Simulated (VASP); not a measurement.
# CuTe3 (Pm-3m) in VASP: further runs

The runs below take CuTe3 through single point, relaxation of cell and atoms, with PBE.

All numbers are computed with VASP 6.6.1; they aren't measurements. Logs are shortened: lines on timing, memory, paths and dates and some standing lists are left out, and cuts for length are marked.

## (1) Starting point

It takes space group Pm-3m (No. 221, cubic). The conventional cell has a = 4.679 Å, b = 4.679 Å, c = 4.679 Å, α = 90.00°, β = 90.00°, γ = 90.00°. Cu (site symmetry m-3m) has 12 Te at 3.31 Å as nearest neighbours. Te (site symmetry 4/mmm) has 4 Cu at 3.31 Å and 8 Te at 3.31 Å as nearest neighbours.

The cell was built by a generator and needn't be a form met in nature.

## (2) Single point, PBE

The input, INCAR:

```
PREC = Accurate
ENCUT = 520
EDIFF = 1E-6
ISMEAR = 0
SIGMA = 0.1
LREAL = False
LASPH = True
NELM = 100
ALGO = Normal
ISIF = 2
LWAVE = False
LCHARG = True
GGA = PE
LELF = True
LVHAR = True
NBANDS = 22
```

The input, KPOINTS:

```
Automatic mesh
0
Gamma
  10 10 10
```

The input, POSCAR:

```
CuTe3
1.0
    4.6791096828      0.0000000000      0.0000000000
    0.0000000000      4.6791096828      0.0000000000
    0.0000000000      0.0000000000      4.6791096828
Cu Te
1 3
Direct
    0.0000000000      0.0000000000      0.0000000000
    0.0000000000      0.5000000000      0.5000000000
    0.5000000000      0.0000000000      0.5000000000
    0.5000000000      0.5000000000      0.0000000000
```

Potentials or basis: VASP PAW PBE potentials, release 64 (Cu, Te).

On the command line:

```console
> cat potpaw_PBE.64/Cu/POTCAR potpaw_PBE.64/Te/POTCAR > POTCAR
> mpirun -np 1 vasp_std > vasp.out
```

OUTCAR:

```text
PREC = Accurate
   ENCUT = 520
   EDIFF = 1E-6
   ISMEAR = 0
   LREAL = False
   LASPH = True
   NELM = 100
   ISIF = 2
   GGA = PE

 ion  position               nearest neighbor table
   1  0.000  0.000  0.000-
   2  0.000  0.500  0.500-   3 3.31   4 3.31   4 3.31   3 3.31   3 3.31   4 3.31   4 3.31   3 3.31

   3  0.500  0.000  0.500-   2 3.31   4 3.31   4 3.31   2 3.31   4 3.31   4 3.31   2 3.31   2 3.31

   4  0.500  0.500  0.000-   2 3.31   3 3.31   2 3.31   3 3.31   3 3.31   3 3.31   2 3.31   2 3.31

  LATTYP: Found a simple cubic cell.
 ALAT       =     4.6791096828

  Lattice vectors:

 A1 = (   4.6791096828,   0.0000000000,   0.0000000000)
 A2 = (   0.0000000000,   4.6791096828,   0.0000000000)
 A3 = (   0.0000000000,   0.0000000000,   4.6791096828)

Analysis of symmetry for initial positions (statically):
=====================================================================
 Subroutine PRICEL returns:
 Original cell was already a primitive cell.

 Routine SETGRP: Setting up the symmetry group for a
 simple cubic supercell.

 Subroutine GETGRP returns: Found 48 space group operations
 (whereof 48 operations were pure point group operations)
 out of a pool of 48 trial point group operations.

The static configuration has the point symmetry O_h .

Analysis of symmetry for dynamics (positions and initial velocities):
=====================================================================
 Subroutine PRICEL returns:
 Original cell was already a primitive cell.

 Routine SETGRP: Setting up the symmetry group for a
 simple cubic supercell.

 Subroutine GETGRP returns: Found 48 space group operations
 (whereof 48 operations were pure point group operations)
 out of a pool of 48 trial point group operations.

The dynamic configuration has the point symmetry O_h .

 Subroutine INISYM returns: Found 48 space group operations
 (whereof 48 operations are pure point group operations),
 and found     1 'primitive' translations

----------------------------------------------------------------------------------------

                                     Primitive cell

  volume of cell :     102.4447

  direct lattice vectors                    reciprocal lattice vectors
     4.679109683  0.000000000  0.000000000     0.213715871  0.000000000  0.000000000
     0.000000000  4.679109683  0.000000000     0.000000000  0.213715871  0.000000000
     0.000000000  0.000000000  4.679109683     0.000000000  0.000000000  0.213715871

  length of vectors
     4.679109683  4.679109683  4.679109683     0.213715871  0.213715871  0.213715871

  position of ions in fractional coordinates (direct lattice)
     0.000000000  0.000000000  0.000000000
     0.000000000  0.500000000  0.500000000
     0.500000000  0.000000000  0.500000000
     0.500000000  0.500000000  0.000000000

  ion indices of the primitive-cell ions
   primitive index   ion index
                 1           1
                 2           2
                 3           3
                 4           4

----------------------------------------------------------------------------------------

 KPOINTS: Automatic mesh

Automatic generation of k-mesh.
 Grid dimensions read from file:
 generate k-points for:   10   10   10

 Generating k-lattice:

  Cartesian coordinates                     Fractional coordinates (reciprocal lattice)
     0.021371587  0.000000000  0.000000000     0.100000000  0.000000000  0.000000000
     0.000000000  0.021371587  0.000000000     0.000000000  0.100000000  0.000000000
     0.000000000  0.000000000  0.021371587     0.000000000  0.000000000  0.100000000

  Length of vectors
     0.021371587  0.021371587  0.021371587

  Shift w.r.t. Gamma in fractional coordinates (k-lattice)
     0.000000000  0.000000000  0.000000000

 Subroutine IBZKPT returns following result:
 ===========================================

 Found     56 irreducible k-points:

 Following reciprocal coordinates:
            Coordinates               Weight
  0.000000  0.000000  0.000000      1.000000
  0.100000  0.000000  0.000000      6.000000
  0.200000  0.000000  0.000000      6.000000
  0.300000  0.000000  0.000000      6.000000
  0.400000  0.000000  0.000000      6.000000
  0.500000  0.000000  0.000000      3.000000
[... 16 lines left out ...]
  0.200000  0.100000  0.100000     24.000000
  0.300000  0.100000  0.100000     24.000000
 [... further k-points ...]
   k-points           NKPTS =     56   k-points in BZ     NKDIM =     56   number of bands    NBANDS=     22
   number of dos      NEDOS =    301   number of ions     NIONS =      4
   total plane-waves  NPLWV =  46656
   dimension x,y,z NGX =    36 NGY =   36 NGZ =   36
   dimension x,y,z NGXF=    72 NGYF=   72 NGZF=   72
   ions per type =               1   3
   NGX,Y,Z   is equivalent  to a cutoff of  12.79, 12.79, 12.79 a.u.
   NGXF,Y,Z  is equivalent  to a cutoff of  25.58, 25.58, 25.58 a.u.
 SYSTEM =  unknown system
   PREC   = accura    normal or accurate (medium, high low for compatibility)
   ISTART =      0    job   : 0-new  1-cont  2-samecut
   ICHARG =      2    charge: 1-file 2-atom 10-const
   ISPIN  =      1    spin polarized calculation?
   LNONCOLLINEAR =      F non collinear calculations
   LSORBIT =      F    spin-orbit coupling
   LASPH  =      T    aspherical Exc in radial PAW
   ENCUT  =  520.0 eV  38.22 Ry    6.18 a.u.   8.70  8.70  8.70*2*pi/ulx,y,z
   NELM   =    100;   NELMIN=  2; NELMDL= -5     # of ELM steps
   EDIFF  = 0.1E-05   stopping-criterion for ELM
   LREAL  =      F    real-space projection
   EDIFFG = 0.1E-04   stopping-criterion for IOM
   NSW    =      0    number of steps for IOM
   IBRION =     -1    ionic relax: 0-MD 1-quasi-New 2-CG
   NFREE  =      0    steps in history (QN), initial steepest desc. (CG)
   ISIF   =      2    stress and relaxation
   ISYM   =      2    0-nonsym 1-usesym 2-fastsym
   POTIM  = 0.5000    time-step for ionic-motion
   TEBEG  =    0.0;   TEEND  =   0.0 temperature during run
   PSTRESS=    0.0 pullay stress
   NELECT =      29.0000    total number of electrons
   NUPDOWN=      -1.0000    fix difference up-down
   EMIN   =  10.00;   EMAX   =-10.00  energy-range for DOS
   EFERMI =   0.00;   METHOD = LEGACY
   ISMEAR =     0;   SIGMA  =   0.10  broadening in eV -4-tet -1-fermi 0-gaus
   EFERMI_NEDOS =   21; number of points for ismear=-14 and -15
   IALGO  =     38    algorithm
   IMIX   =      4    mixing-type and parameters
     AMIX     =   0.40;   BMIX     =  1.00
     AMIX_MAG =   1.60;   BMIX_MAG =  1.00
  volume/ion in A,a.u.               =      25.61       172.83
  Fermi-wavevector in a.u.,A,eV,Ry     =   1.074924  2.031311 15.720998  1.155461
  Thomas-Fermi vector in A             =   2.210766
   LORBIT       =      0    0 simple, 1 ext, 2 COOP (PROOUT), +10 PAW based schemes
   GGA     = PE    functional components
   LHFCALC =     F    Hartree Fock is set to
   AEXX    =    0.0000 exact exchange contribution
   IVDW    =     0    specifies the selected vdW correction
   LEPSILON=     F    determine dielectric tensor
   LRPA    =     F    only Hartree local field effects (RPA)
 non-spin polarized calculation
 Gauss-broadening in eV      SIGMA  =   0.10
  energy-cutoff  :      520.00
  volume of cell :      102.44
 maximum number of plane-waves:      2800
 NGX is ok and might be reduce to    36
   NGX = 17   NGY = 17   NGZ = 17

 number of electron      28.9999997 magnetization

 Free energy of the ion-electron system (eV)
  ---------------------------------------------------
  ext. energy  EPLUGINS =         0.00000000
  ---------------------------------------------------
  free energy    TOTEN  =       -10.96339206 eV

  energy without entropy =      -10.94910346  energy(sigma->0) =      -10.95624776

 E-fermi :   7.5357     XC(G=0): -10.1665

 val. band max:        7.5291447409   @ k =   0.4000   0.3000   0.1000
 cond. band min:       7.5376022727   @ k =   0.4000   0.4000   0.3000
 fundamental gap:      0.0084575319
 Fermi energy:         7.5356917455

 k-point     1 :       0.0000    0.0000    0.0000
  band No.  band energies     occupation
      1      -6.4432      2.00000
      2      -2.3816      2.00000
      3      -2.3816      2.00000
      4       2.3677      2.00000
      5       2.3677      2.00000
      6       2.3677      2.00000
[... 14 lines left out ...]
     21      12.6967      0.00000
     22      12.8071      0.00000

 k-point     2 :       0.1000    0.0000    0.0000
  band No.  band energies     occupation
      1      -6.3874      2.00000
      2      -2.5625      2.00000
      3      -2.3680      2.00000
      4       2.4233      2.00000
      5       2.4233      2.00000
      6       2.5173      2.00000
[... 14 lines left out ...]
     21      12.9966      0.00000
     22      13.0176      0.00000

 k-point     3 :       0.2000    0.0000    0.0000
  band No.  band energies     occupation
      1      -6.2230      2.00000
      2      -3.0176      2.00000
      3      -2.3315      2.00000
      4       2.5840      2.00000
      5       2.5840      2.00000
      6       2.8913      2.00000
[... 14 lines left out ...]
     21      13.5262      0.00000
     22      13.7860      0.00000

 k-point     4 :       0.3000    0.0000    0.0000
  band No.  band energies     occupation
      1      -5.9632      2.00000
      2      -3.5843      2.00000
      3      -2.2851      2.00000
      4       2.8257      2.00000
      5       2.8257      2.00000
      6       3.3681      2.00000
[... 14 lines left out ...]
     21      13.5311      0.00000
     22      13.5311      0.00000

 k-point     5 :       0.4000    0.0000    0.0000
  band No.  band energies     occupation
      1      -5.6518      2.00000
      2      -4.1140      2.00000
      3      -2.2463      2.00000
      4       3.0834      2.00000
      5       3.0834      2.00000
      6       3.8505      2.00000
[... 417 lines left out ...]
 k-point    22 :       0.1000    0.1000    0.1000
  band No.  band energies     occupation
      1      -6.2762      2.00000
      2      -2.6136      2.00000
      3      -2.6136      2.00000
      4       2.1142      2.00000
      5       2.8826      2.00000
      6       2.8826      2.00000
[... 14 lines left out ...]
     21      12.8983      0.00000
     22      13.2086      0.00000

 k-point    23 :       0.2000    0.1000    0.1000
  band No.  band energies     occupation
      1      -6.1126      2.00000
      2      -3.0240      2.00000
      3      -2.5710      2.00000
      4       2.0895      2.00000
      5       3.0238      2.00000
      6       3.4331      2.00000
[... 14 lines left out ...]
     21      13.2688      0.00000
     22      13.3710      0.00000

 k-point    24 :       0.3000    0.1000    0.1000
  band No.  band energies     occupation
      1      -5.8539      2.00000
      2      -3.5547      2.00000
      3      -2.5163      2.00000
      4       2.2717      2.00000
      5       3.2387      2.00000
      6       3.8267      2.00000
[... 14 lines left out ...]
     21      13.6225      0.00000
     22      13.7051      0.00000

 [... further k-points ...]
[... 5 lines left out ...]
  --------------------------------------------------------------------------------------
  -------------------------------------------------------------------------------------
  Total       -0.0298299     -0.0298299     -0.0298299      0.0000000     -0.0000000     -0.0000000
  in kB       -0.4665233     -0.4665233     -0.4665233      0.0000000     -0.0000000     -0.0000000
  external PRESSURE =      -0.4665233 kB  Pullay stress =       0.0000000 kB

 VOLUME and BASIS-vectors are now :
 -----------------------------------------------------------------------------
  energy-cutoff  :      520.00
  volume of cell :      102.44
      direct lattice vectors                 reciprocal lattice vectors
     4.679109683  0.000000000  0.000000000     0.213715871  0.000000000  0.000000000
     0.000000000  4.679109683  0.000000000     0.000000000  0.213715871  0.000000000
     0.000000000  0.000000000  4.679109683     0.000000000  0.000000000  0.213715871

 POSITION                                       TOTAL-FORCE (eV/Angst)
 -----------------------------------------------------------------------------------
      0.00000      0.00000      0.00000         0.000000      0.000000      0.000000
      0.00000      2.33955      2.33955         0.000000      0.000000      0.000000
      2.33955      0.00000      2.33955         0.000000      0.000000      0.000000
      2.33955      2.33955      0.00000         0.000000      0.000000      0.000000
 -----------------------------------------------------------------------------------
    total drift:                               -0.000000      0.000000      0.000000

  FREE ENERGIE OF THE ION-ELECTRON SYSTEM (eV)
  ---------------------------------------------------
  free  energy   TOTEN  =       -10.9633920617 eV

  energy  without entropy=      -10.9491034611  energy(sigma->0) =      -10.95624776
```

It took 49 s on 1 thread of Intel Xeon 6975P-C (Granite Rapids), shared host; peak memory 0.28 GiB.

What came out:

- Free energy: -10.9634 eV
- Pressure: 0.0 GPa
- Band gap on the k mesh: none (metal or under the smearing width)

The run has no spin-orbit coupling, so splittings on Te are missing.

## (3) Relaxation of cell and atoms, PBE

This run uses another cell than the first one, of 27.23 Å³/atom, 1.063 times its volume.

The input, INCAR:

```
SYSTEM = CuTe3
  ALGO = Normal
  EDIFF = 1E-6
  EDIFFG = -0.01
  ENCUT = 600
  GGA = PE
  IBRION = 2
  ISIF = 3
  ISMEAR = 0
  LASPH = .True.
  LCHARG = .False.
  LREAL = .False.
  LWAVE = .False.
  NELM = 100
  NSW = 100
  PREC = Accurate
  SIGMA = 0.1
```

The input, KPOINTS:

```
k-points
0
Gamma
  10 10 10
  0 0 0
```

The input, POSCAR:

```
CuTe3
1.0
    4.7759764933      0.0000000000      0.0000000000
    0.0000000000      4.7759764933      0.0000000000
    0.0000000000      0.0000000000      4.7759764933
Cu Te
1 3
Direct
    0.0000000000      0.0000000000      0.0000000000
    0.0000000000      0.5000000000      0.5000000000
    0.5000000000      0.0000000000      0.5000000000
    0.5000000000      0.5000000000      0.0000000000
```

Potentials or basis: VASP PAW PBE potentials, release 64 (Cu, Te).

On the command line:

```console
> cat potpaw_PBE.64/Cu/POTCAR potpaw_PBE.64/Te/POTCAR > POTCAR
> mpirun -np 1 vasp_std > vasp.out
```

OUTCAR:

```text
SYSTEM = CuTe3
   EDIFF = 1E-6
   EDIFFG = -0.01
   ENCUT = 600
   GGA = PE
   IBRION = 2
   ISIF = 3
   ISMEAR = 0
   LASPH = .True.
   LREAL = .False.
   NELM = 100
   NSW = 100
   PREC = Accurate

 ion  position               nearest neighbor table
   1  0.000  0.000  0.000-
   2  0.000  0.500  0.500-   3 3.38   4 3.38   4 3.38   3 3.38   3 3.38   4 3.38   4 3.38   3 3.38

   3  0.500  0.000  0.500-   2 3.38   4 3.38   4 3.38   2 3.38   4 3.38   4 3.38   2 3.38   2 3.38

   4  0.500  0.500  0.000-   2 3.38   3 3.38   2 3.38   3 3.38   3 3.38   3 3.38   2 3.38   2 3.38

  LATTYP: Found a simple cubic cell.
 ALAT       =     4.7759764933

  Lattice vectors:

 A1 = (   4.7759764933,   0.0000000000,   0.0000000000)
 A2 = (   0.0000000000,   4.7759764933,   0.0000000000)
 A3 = (   0.0000000000,   0.0000000000,   4.7759764933)

Analysis of symmetry for initial positions (statically):
[... 185 lines left out ...]
 cond. band min:       6.7648399610   @ k =   0.3000   0.3000   0.0000
 fundamental gap:      0.0233838286
 Fermi energy:         6.7513199603

 k-point     1 :       0.0000    0.0000    0.0000
  band No.  band energies     occupation
      1      -6.7680      2.00000
      2      -3.1563      2.00000
      3      -3.1563      2.00000
      4       1.9422      2.00000
      5       1.9422      2.00000
      6       1.9422      2.00000
[... 722 lines left out ...]
--------------------------------------- Ionic step        7  -------------------------------------------

 number of electron      29.0000006 magnetization

 Free energy of the ion-electron system (eV)
  ---------------------------------------------------
  ext. energy  EPLUGINS =         0.00000000
  ---------------------------------------------------
  free energy    TOTEN  =       -10.96390301 eV

  energy without entropy =      -10.94964904  energy(sigma->0) =      -10.95677603

 E-fermi :   7.5451     XC(G=0): -10.1698

 val. band max:        7.5387165918   @ k =   0.4000   0.3000   0.1000
 cond. band min:       7.5475064367   @ k =   0.4000   0.4000   0.3000
 fundamental gap:      0.0087898449
 Fermi energy:         7.5450737677

 k-point     1 :       0.0000    0.0000    0.0000
  band No.  band energies     occupation
      1      -6.4395      2.00000
      2      -2.3724      2.00000
      3      -2.3724      2.00000
      4       2.3728      2.00000
      5       2.3728      2.00000
      6       2.3728      2.00000
[... 526 lines left out ...]
  FREE ENERGIE OF THE ION-ELECTRON SYSTEM (eV)
  ---------------------------------------------------
  free  energy   TOTEN  =       -10.9639030115 eV

  energy  without entropy=      -10.9496490420  energy(sigma->0) =      -10.95677603

 reached required accuracy - stopping structural energy minimisation
```

Wall time 3.8 min (1 thread of Intel Xeon 6975P-C (Granite Rapids), shared host); peak memory 0.35 GiB.

What came out:

```
Free energy                            : -10.9639 eV
Relaxed volume                         : 25.59 Å³/atom
Relaxed cell                           : a = 4.678 Å, b = 4.678 Å, c = 4.678 Å, α = 90.00°, β = 90.00°, γ = 90.00°
Space group after relaxing (to 0.05 Å) : Pm-3m (No. 221)
Energy gained by relaxing              : 15.1 meV/atom
Ionic steps                            : 7
Pressure after relaxing                : 0.0 GPa
Band gap on the k mesh                 : none (metal or under the smearing width)
```

The path:
```csv
step,energy change (eV),largest force (eV/Å),pressure (GPa),volume (Å³)
1,0.0000,0.0000,-2.76,108.94
2,-0.0598,0.0000,0.45,101.71
3,-0.0604,0.0000,-0.07,102.48
4,-0.0605,0.0000,-0.14,102.36
5,-0.0603,0.0000,0.18,102.03
6,-0.0604,0.0000,0.07,102.21
7,-0.0605,0.0000,-0.01,102.37
```

Final structure:
```cif
data_structure
_symmetry_space_group_name_H-M 'P 1'
_symmetry_Int_Tables_number 1
_cell_length_a 4.6780
_cell_length_b 4.6780
_cell_length_c 4.6780
_cell_angle_alpha 90.000
_cell_angle_beta 90.000
_cell_angle_gamma 90.000
_cell_volume 102.37
loop_
_atom_site_label
_atom_site_type_symbol
_atom_site_fract_x
_atom_site_fract_y
_atom_site_fract_z
_atom_site_occupancy
Cu1 Cu 0.00000 0.00000 0.00000 1
Te1 Te 0.00000 0.50000 0.50000 1
Te2 Te 0.50000 0.00000 0.50000 1
Te3 Te 0.50000 0.50000 0.00000 1
```

## (4) Single point, PBE

This run uses another cell than the first one, of 27.23 Å³/atom, 1.063 times its volume.

The input, INCAR:

```
  ALGO = Normal
  EDIFF = 1E-6
  ENCUT = 520
  GGA = PE
  ISIF = 2
  ISMEAR = 0
  LASPH = T
  LCHARG = F
  LREAL = F
  LWAVE = F
  NBANDS = 22
  NELM = 100
  PREC = Accurate
  SIGMA = 0.1
```

The input, KPOINTS:

```
k-points
0
Gamma
  4 4 4
```

POSCAR is that of step 3.

On the command line:

```console
> cat potpaw_PBE.64/Cu/POTCAR potpaw_PBE.64/Te/POTCAR > POTCAR
> mpirun -np 1 vasp_std > vasp.out
```

It took 16 s on 1 thread of Intel Xeon 6975P-C (Granite Rapids), shared host; peak memory 0.21 GiB.

Results (log left out):

* Free energy: -10.9273 eV
* Pressure: -3.0 GPa
* Band gap on the k mesh: none (metal or under the smearing width)

Levels at points of the mesh, in eV from the Fermi level:
| k point | band 13 | band 14 | band 15 | band 16 | band 17 | band 18 |
| --- | --- | --- | --- | --- | --- | --- |
| (0.00, 0.00, 0.00) | -0.61 | -0.61 | -0.61 | 1.20 | 1.20 | 1.20 |
| (0.50, 0.00, 0.00) | -1.56 | -1.56 | -0.74 | 0.97 | 0.97 | 2.60 |
| (0.50, 0.50, 0.00) | -1.69 | -0.91 | -0.91 | 1.48 | 1.65 | 2.07 |
| (0.50, 0.50, 0.50) | -1.61 | 1.80 | 1.80 | 2.06 | 2.06 | 2.06 |

Spin-orbit coupling is left out, which matters for the levels of Te.

## (5) Summary

```csv
task,cell,k mesh,cutoff (eV),gap on the mesh (eV),pressure (GPa)
single point,"Pm-3m, 25.61 Å³/atom",10 × 10 × 10,520,none,0.0
relaxation of cell and atoms,relaxed,10 × 10 × 10,600,none,0.0
single point,"Pm-3m, 27.23 Å³/atom",4 × 4 × 4,520,none,-3.0
```

Alike in all rows: level PBE; potentials or basis VASP PAW PBE potentials, release 64 (Cu, Te); no spin polarisation; smearing gaussian 0.1 eV.

Absolute energies hang on the potentials; compare differences alone.
